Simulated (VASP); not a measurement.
# GW on GaN, part 3 of 4

How does the gap of GaN change from the starting functional to GW? The cell is of the wurtzite type, one of the forms listed for this formula, which need not be the common one. The start is a cell from a database of measured crystal structures.

VASP 6.6.1, plane waves and PAW; the level of theory is named at each step.

So far, gap on the k-mesh (eV): step 4 (empty bands, PAW datasets [Ga_d_GW, N_GW], pseudo set GW …) 2.00.

The database entry behind the starting cell differs from later determinations by our own check (about 0.3 % short, ideal inner coordinate), so it need not match the best structure at ambient conditions.

## 5. G0W0, pseudo set GW light

This step: G0W0 on LDA; plane waves and PAW (Ga_d_GW, N_GW) (VASP 6.6.1).

G0W0 keeps orbitals and screening fixed and shifts each of the lowest NBANDSGW levels once.

Input file INCAR:

```
SYSTEM = GaN
PREC = Accurate
ENCUT = 450
ISMEAR = 0
SIGMA = 0.01
LREAL = .FALSE.
GGA = CA
NBANDS = 296
ALGO = EVGW0
NELMGW = 1
ENCUTGW = 200
NOMEGA = 48
PRECFOCK = Fast
NBANDSGW = 32
LWAVE = .FALSE.
LCHARG = .FALSE.
```

Input file POSCAR:

```
GaN
1.0
    3.1800000000      0.0000000000      0.0000000000
   -1.5900000000      2.7539607840      0.0000000000
    0.0000000000      0.0000000000      5.1660000000
Ga N
2 2
Direct
    0.6666666667      0.3333333333      0.4989852932
    0.3333333333      0.6666666667      0.9989852932
    0.6666666667      0.3333333333      0.8760147068
    0.3333333333      0.6666666667      0.3760147068
```

Input file KPOINTS:

```
Automatic mesh
0
Gamma
6 6 4
0 0 0
```

Potentials, in the order of the species: Ga_d_GW and N_GW (LDA family, release 64).

On the command line:

```
mpirun -np 8 vasp_std
```

The program printed:

```text
[banner, memory and clock lines left out]
running    8 mpi-ranks, on    1 nodes
 distrk:  each k-point on    8 cores,    1 groups
 distr:  one band on    1 cores,    8 groups

 POSCAR found type information on POSCAR GaN
 POSCAR found :  2 types and       4 ions
 [... a notice as in an earlier step ...]

|                                                                             |
|           W    W    AA    RRRRR   N    N  II  N    N   GGGG   !!!           |
|           W    W   A  A   R    R  NN   N  II  NN   N  G    G  !!!           |
|           W    W  A    A  R    R  N N  N  II  N N  N  G       !!!           |
|           W WW W  AAAAAA  RRRRR   N  N N  II  N  N N  G  GGG   !            |
|           WW  WW  A    A  R   R   N   NN  II  N   NN  G    G                |
|           W    W  A    A  R    R  N    N  II  N    N   GGGG   !!!           |
|                                                                             |
|     The default for ENCUTGWSOFT is different in this version of VASP.       |
|     please manually set ENCUTGWSOFT =200 in the INCAR file.                 |
|                                                                             |

 LDA part: xc-table for (Slater(with rela. corr.)+CA(PZ))
 , standard interpolation
 found WAVECAR, reading the header
 POSCAR, INCAR and KPOINTS ok, starting setup
 FFT: planning ... GRIDC
 FFT: planning ... GRID_SOFT
 FFT: planning ... GRID
 reading WAVECAR
 the WAVECAR file was read successfully
 initial charge from wavefunction
 available memory per node:     96.78 GB, setting MAXMEM to     99100

 The Fermi energy was updated, please check that it is located mid-gap
 values below the HOMO (VB) or above the LUMO (CB) will cause erroneous energies
 E-fermi :   5.9714

 calculate exact exchange contribution
 the WAVEDER file was read successfully
energies w=
    0.000    0.000    0.684    0.000    1.366    0.000    2.042    0.000
    2.710    0.000    3.369    0.000    4.017    0.000    4.653    0.000
    5.278    0.000    5.890    0.000    6.492    0.000    7.084    0.000
    7.668    0.000    8.244    0.000    8.816    0.000    9.384    0.000
    9.952    0.000   10.521    0.000   11.094    0.000   11.673    0.000
   12.262    0.000   12.864    0.000   13.482    0.000   14.120    0.000
   14.784    0.000   15.477    0.000   16.207    0.000   16.979    0.000
   17.803    0.000   18.688    0.000   19.648    0.000   20.695    0.000
   21.849    0.000   23.133    0.000   24.578    0.000   26.220    0.000
   28.113    0.000   30.325    0.000   32.953    0.000   36.133    0.000
   40.067    0.000   45.065    0.000   51.629    0.000   60.623    0.000
   73.687    0.000   94.336    0.000  131.739    0.000  219.713    0.000
 responsefunction array rank=     304
 LDA part: xc-table for (Slater(with rela. corr.)+CA(PZ))
 , standard interpolation

 min. memory requirement per mpi rank    388.0 MB, per node   3104.3 MB

 allocating   6 responsefunctions rank=   304
 shmem allocating  48 responsefunctions rank=   304
 response function shared by NCSHMEM nodes    1
 Doing            6  frequencies on each core in blocks of           48
NQ=   1    0.0000    0.0000    0.0000,
|.........|.........|.........|.........|.........|.........|.........|.........
 performed       1838000 updates of chi_q(r,r)
 total number of BLAS operations       1211.80 Gflops
NQ=   2    0.1667    0.0000    0.0000,
|.........|.........|.........|.........|.........|.........|.........|.........
 performed       4984000 updates of chi_q(r,r)
 total number of BLAS operations       3284.93 Gflops
NQ=   3    0.3333    0.0000    0.0000,
|.........|.........|.........|.........|.........|.........|.........|.........
 performed       8130000 updates of chi_q(r,r)
 total number of BLAS operations       5372.54 Gflops
NQ=   4    0.5000    0.0000    0.0000,
|.........|.........|.........|.........|.........|.........|.........|.........
 performed      10594000 updates of chi_q(r,r)
 total number of BLAS operations       7030.41 Gflops
NQ=   5    0.1667    0.1667    0.0000,
|.........|.........|.........|.........|.........|.........|.........|.........
 performed      13853000 updates of chi_q(r,r)
 total number of BLAS operations       9074.94 Gflops
NQ=   6    0.3333    0.1667    0.0000,
|.........|.........|.........|.........|.........|.........|.........|.........
 performed      17567000 updates of chi_q(r,r)
 total number of BLAS operations      11591.27 Gflops
NQ=   7    0.3333    0.3333    0.0000,
|.........|.........|.........|.........|.........|.........|.........|.........
 performed      19728000 updates of chi_q(r,r)
 total number of BLAS operations      13025.23 Gflops
NQ=   8    0.0000    0.0000    0.2500,
|.........|.........|.........|.........|.........|.........|.........|.........
 performed      21699000 updates of chi_q(r,r)
 total number of BLAS operations      14444.77 Gflops
NQ=   9    0.1667    0.0000    0.2500,
|.........|.........|.........|.........|.........|.........|.........|.........
 performed      25186000 updates of chi_q(r,r)
 total number of BLAS operations      16839.68 Gflops
NQ=  10    0.3333    0.0000    0.2500,
|.........|.........|.........|.........|.........|.........|.........|.........
 performed      28673000 updates of chi_q(r,r)
 total number of BLAS operations      19137.52 Gflops
NQ=  11    0.5000    0.0000    0.2500,
|.........|.........|.........|.........|.........|.........|.........|.........
 performed      31478000 updates of chi_q(r,r)
 total number of BLAS operations      21050.92 Gflops
NQ=  12    0.1667    0.1667    0.2500,
|.........|.........|.........|.........|.........|.........|.........|.........
 performed      35192000 updates of chi_q(r,r)
 total number of BLAS operations      23584.58 Gflops
NQ=  13    0.3333    0.1667    0.2500,
|.........|.........|.........|.........|.........|.........|.........|.........
 performed      39361000 updates of chi_q(r,r)
 total number of BLAS operations      26408.92 Gflops
NQ=  14    0.3333    0.3333    0.2500,
|.........|.........|.........|.........|.........|.........|.........|.........
 performed      41711000 updates of chi_q(r,r)
 total number of BLAS operations      27904.27 Gflops
NQ=  15    0.0000    0.0000    0.5000,
|.........|.........|.........|.........|.........|.........|.........|.........
 performed      43549000 updates of chi_q(r,r)
 total number of BLAS operations      29228.33 Gflops
NQ=  16    0.1667    0.0000    0.5000,
|.........|.........|.........|.........|.........|.........|.........|.........
 performed      46695000 updates of chi_q(r,r)
 total number of BLAS operations      31433.53 Gflops
NQ=  17    0.3333    0.0000    0.5000,
|.........|.........|.........|.........|.........|.........|.........|.........
 performed      49841000 updates of chi_q(r,r)
 total number of BLAS operations      33492.24 Gflops
NQ=  18    0.5000    0.0000    0.5000,
|.........|.........|.........|.........|.........|.........|.........|.........
 performed      52305000 updates of chi_q(r,r)
 total number of BLAS operations      35127.32 Gflops
NQ=  19    0.1667    0.1667    0.5000,
|.........|.........|.........|.........|.........|.........|.........|.........
 performed      55564000 updates of chi_q(r,r)
 total number of BLAS operations      37412.19 Gflops
NQ=  20    0.3333    0.1667    0.5000,
|.........|.........|.........|.........|.........|.........|.........|.........
 performed      59278000 updates of chi_q(r,r)
 total number of BLAS operations      39808.92 Gflops
NQ=  21    0.3333    0.3333    0.5000,
|.........|.........|.........|.........|.........|.........|.........|.........
 performed      61439000 updates of chi_q(r,r)
 total number of BLAS operations      41242.87 Gflops
 resolving degeneracies of screened two electron integrals

 calculate QP shifts <psi_nk| G(iteration)W_0 |psi_nk>: iteration 1
 entering main loop
```

Elapsed: 15 min, on 8 MPI ranks of AMD EPYC 7R43, shared host; peak memory 3.1 GiB; 2 h of CPU time.

From OUTCAR (step 5):

```text
   k-points           NKPTS =     21   k-points in BZ     NKDIM =    144   number of bands    NBANDS=    296

   NELECT =      36.0000    total number of electrons

 E-fermi :   5.9714

 QP shifts <psi_nk| G(iteration)W_0 |psi_nk>: iteration 1
 for sc-GW calculations column KS-energies equals QP-energies in previous step
 and V_xc(KS)=  KS-energies - (<T + V_ion + V_H > + <T+V_H+V_ion>^1  + <V_x>^1)
 k-point   1 :       0.0000    0.0000    0.0000
  band No.  KS-energies  QP-energies   sigma(KS)   V_xc(KS)     V^pw_x(r,r')   Z            occupation Imag(sigma)
    ...
     15       3.9094       3.2452     -17.8994     -17.0283     -20.7777       0.7625       2.0000       0.0400
     16       4.9426       4.4053     -18.5417     -17.8417     -21.1626       0.7675       2.0000       0.0365
     17       4.9707       4.3997     -18.6706     -17.9260     -21.3584       0.7669       2.0000       0.0373
     18       4.9707       4.3997     -18.6706     -17.9260     -21.3584       0.7669       2.0000       0.0373
     19       6.9720       7.6546     -12.8944     -13.7493      -9.2071       0.7985       0.0000      -0.0785
     20       9.1694      10.1026     -11.8605     -13.0210      -7.5019       0.8041       0.0000      -0.0829
     21      14.0919      15.1987     -13.5027     -14.9864      -7.7668       0.7459       0.0000      -0.1448
     22      14.7104      15.6785     -10.5707     -11.7843      -5.3806       0.7976       0.0000      -0.1165
    ...

 k-point   2 :       0.1667    0.0000    0.0000
  band No.  KS-energies  QP-energies   sigma(KS)   V_xc(KS)     V^pw_x(r,r')   Z            occupation Imag(sigma)
    ...
     15       3.2577       2.5902     -17.4511     -16.5763     -20.2486       0.7630       2.0000       0.0404
     16       3.3860       2.6864     -17.4590     -16.5399     -20.4139       0.7612       2.0000       0.0429
     17       4.6485       4.0821     -18.2909     -17.5514     -20.9761       0.7658       2.0000       0.0373
     18       4.7234       4.1306     -18.4820     -17.7083     -21.2144       0.7663       2.0000       0.0379
     19       8.4533       9.2193     -13.6885     -14.6612      -9.8911       0.7875       0.0000      -0.0756
     20      10.4414      11.4682     -12.4484     -13.7423      -7.8830       0.7936       0.0000      -0.0848
     21      13.0081      13.9971     -11.3911     -12.6508      -6.3086       0.7851       0.0000      -0.1093
     22      13.7827      14.7497     -12.0879     -13.3387      -6.8713       0.7731       0.0000      -0.1240
    ...

[... 8 parts as in an earlier step ...]

[... 7 further parts left out ...]
```

Numbers from this step:

| Item | Value |
| --- | --- |
| quasiparticle gap on the mesh | 3.249 eV |
| smallest direct quasiparticle gap on the mesh | 3.249 eV |
| gap of the starting orbitals on the mesh | 2.001 eV |

GW takes the gap from 2.001 to 3.249 eV. Spin-orbit coupling is left out. The value holds for 296 bands, ENCUTGW = 200 eV and this mesh, and isn't shown to be converged in them.

## 6. Another starting point

This step: LDA; plane waves and PAW (Ga_sv_GW, N_GW) (VASP 6.6.1).

To see what the semicore shells do, the chain is made again with data sets that hold them. A small SIGMA keeps every occupation at zero or full.

Input file INCAR:

```
SYSTEM = GaN
PREC = Accurate
ENCUT = 450
EDIFF = 1E-08
NELM = 100
ISMEAR = 0
SIGMA = 0.01
LREAL = .FALSE.
ALGO = Normal
GGA = CA
NBANDS = 32
LORBIT = 11
LWAVE = .TRUE.
LCHARG = .FALSE.
KPAR = 8
```

POSCAR is that of step 5.

KPOINTS is that of step 5.

Potentials, in the order of the species: Ga_sv_GW and N_GW (LDA family, release 64).

On the command line:

```
mpirun -np 8 vasp_std
```

The program printed:

```text
[... set-up lines as in an earlier step ...]
 entering main loop
       N       E                     dE             d eps       ncg     rms          rms(c)
DAV:   1     0.806815734330E+03    0.80682E+03   -0.30572E+04  2128   0.816E+03
DAV:   2     0.872931912157E+02   -0.71952E+03   -0.70041E+03  2512   0.189E+03
DAV:   3    -0.264594627367E+02   -0.11375E+03   -0.11320E+03  2488   0.583E+02
DAV:   4    -0.315246721548E+02   -0.50652E+01   -0.50596E+01  2168   0.984E+01
DAV:   5    -0.318438091864E+02   -0.31914E+00   -0.31906E+00  2160   0.325E+01    0.109E+01
DAV:   6    -0.278671424768E+02    0.39767E+01   -0.13123E+01  2688   0.155E+02    0.280E+00
DAV:   7    -0.278821114261E+02   -0.14969E-01   -0.13237E+00  2320   0.289E+01    0.189E+00
DAV:   8    -0.278370408534E+02    0.45071E-01   -0.13809E-01  2256   0.456E+00    0.471E-01
DAV:   9    -0.278313893331E+02    0.56515E-02   -0.17749E-02  2552   0.403E+00    0.929E-02
DAV:  10    -0.278317882805E+02   -0.39895E-03   -0.47560E-03  2472   0.902E-01    0.100E-01
DAV:  11    -0.278316140163E+02    0.17426E-03   -0.57096E-04  2568   0.748E-01    0.158E-02
DAV:  12    -0.278316174484E+02   -0.34320E-05   -0.62645E-05  1808   0.527E-02    0.466E-03
DAV:  13    -0.278316173263E+02    0.12208E-06   -0.60737E-06  2352   0.683E-02    0.110E-03
DAV:  14    -0.278316172973E+02    0.28989E-07   -0.43622E-07  1752   0.663E-03    0.131E-03
DAV:  15    -0.278316172285E+02    0.68816E-07   -0.79386E-08  1352   0.123E-02    0.229E-04
DAV:  16    -0.278316172401E+02   -0.11654E-07   -0.70112E-08  1280   0.332E-03    0.156E-04
DAV:  17    -0.278316172416E+02   -0.14879E-08   -0.30952E-09  1096   0.294E-03
   1 F= -.27831617E+02 E0= -.27831617E+02  d E =0.000000E+00
 writing wavefunctions
```

Elapsed: 8 s, on 8 MPI ranks; peak memory 1.1 GiB; 60 s of CPU time.

From OUTCAR (step 6):

```text
   k-points           NKPTS =     21   k-points in BZ     NKDIM =     21   number of bands    NBANDS=     32

   NELECT =      52.0000    total number of electrons

 E-fermi :   5.1588

 k-point     1 :       0.0000    0.0000    0.0000
  band No.  band energies     occupation
    ...
     22       3.8550      2.00000
     23       3.8550      2.00000
     24       4.8892      2.00000
     25       4.9176      2.00000
     26       4.9176      2.00000
     27       6.9150      0.00000
     28       9.1103      0.00000
     29      14.0356      0.00000
     30      14.6560      0.00000
     31      14.6560      0.00000
    ...

  Total       -2.0527213     -2.0527213     -1.7670645      0.0000000      0.0000000     -0.0000000
  in kB      -72.6944563    -72.6944563    -62.5782913      0.0000000      0.0000000     -0.0000000
  external PRESSURE =     -69.3224013 kB  Pullay stress =       0.0000000 kB

 POSITION                                       TOTAL-FORCE (eV/Angst)
 -----------------------------------------------------------------------------------
      1.59000      0.91799      2.57776         0.000000      0.000000      0.000584
     -0.00000      1.83597      5.16076        -0.000000     -0.000000      0.000584
      1.59000      0.91799      4.52549         0.000000      0.000000     -0.000584
     -0.00000      1.83597      1.94249        -0.000000     -0.000000     -0.000584
 -----------------------------------------------------------------------------------
    total drift:                                0.000000      0.000002      0.002076

  FREE ENERGIE OF THE ION-ELECTRON SYSTEM (eV)
  ---------------------------------------------------
  free  energy   TOTEN  =       -27.8316172416 eV

  energy  without entropy=      -27.8316172416  energy(sigma->0) =      -27.83161724

[... 8 parts as in an earlier step ...]

[... 8 further parts left out ...]
```

This step gave:

| Item | Value |
| --- | --- |
| free energy (TOTEN) | -27.83 eV |
| Fermi energy | 5.159 eV |
| pressure | -6.932 GPa |
| gap on the k-mesh | 1.997 eV |
| least direct gap on the k-mesh | 1.997 eV |

The run ends at a pressure of -6.93 GPa, with forces up to 5.8e-4 eV/Å.

## 7. Empty bands, pseudo set GW sv

The empty bands are made again, for the run that follows.

Input file INCAR:

```
SYSTEM = GaN
PREC = Accurate
ENCUT = 450
ISMEAR = 0
SIGMA = 0.01
LREAL = .FALSE.
GGA = CA
NBANDS = 296
ALGO = Exact
NELM = 1
LWAVE = .TRUE.
LCHARG = .FALSE.
LOPTICS = .TRUE.
NEDOS = 1000
CSHIFT = 0.1
```

POSCAR is that of step 6.

KPOINTS is that of step 6.

On the command line:

```
mpirun -np 8 vasp_std
```

The program printed:

```text
[banner, memory and clock lines left out]
running    8 mpi-ranks, on    1 nodes
[...]
[... a notice as in an earlier step ...]

 LDA part: xc-table for (Slater(with rela. corr.)+CA(PZ))
 , standard interpolation
 found WAVECAR, reading the header
  number of bands has changed, file:    32 present:   296
  trying to continue reading WAVECAR, but it might fail
 POSCAR, INCAR and KPOINTS ok, starting setup
[...]
reading WAVECAR
 random initialization beyond band           32
 the WAVECAR file was read successfully
 initial charge from wavefunction
 entering main loop
       N       E                     dE             d eps       ncg     rms          rms(c)
DIA:   1    -0.278316172439E+02   -0.27832E+02    0.00000E+00     0   0.000E+00
   1 F= -.27831617E+02 E0= -.27831617E+02  d E =-.706497E-16
 writing wavefunctions
 optical routines
 imaginary and real dielectric function
 recalculating local potential from charge density
 direction            1
 direction            2
 direction            3
```

Run time: 15 s. Hardware: 8 MPI ranks; peak memory 1.4 GiB.

OUTCAR, selected parts (step 7):

```text
  Total       -2.0506184     -2.0506184     -1.7650525      0.0000000      0.0000000     -0.0000000
  in kB      -72.6199863    -72.6199863    -62.5070420      0.0000000      0.0000000     -0.0000000
  external PRESSURE =     -69.2490049 kB  Pullay stress =       0.0000000 kB

 POSITION                                       TOTAL-FORCE (eV/Angst)
 -----------------------------------------------------------------------------------
      1.59000      0.91799      2.57776        -0.000000      0.000000      0.000597
     -0.00000      1.83597      5.16076         0.000000     -0.000000      0.000597
      1.59000      0.91799      4.52549        -0.000000      0.000000     -0.000597
     -0.00000      1.83597      1.94249         0.000000     -0.000000     -0.000597
 -----------------------------------------------------------------------------------
    total drift:                                0.000000      0.000002      0.002131

  FREE ENERGIE OF THE ION-ELECTRON SYSTEM (eV)
  ---------------------------------------------------
  free  energy   TOTEN  =       -27.8316172439 eV

  energy  without entropy=      -27.8316172439  energy(sigma->0) =      -27.83161724

[... 2 parts as in an earlier step ...]

[... 1 further part left out ...]
[key lines of the parts left out:]
E-fermi :   4.9702
```

(Part 3 of 4 ends here.)

[Lines on the potential files, build, host, timing and source positions are cut from VASP's logs without a mark.]

[Logs are printed without paths, hosts, clocks, repeated set-up lines and the standing remarks that a program may print on its own settings, such as how far it seeks lower states.]

[Hosts, paths, dates, database ids (printed as entryN), source tags and the programs' standing remarks are cut or masked in the printed files.]

[Pressures printed for these runs are not shown converged in the cutoff: they can be off by several GPa and have the wrong sign.]

[In band tables of VASP the shares of atoms and orbitals are scaled to a sum of 1 inside the atoms' spheres.]
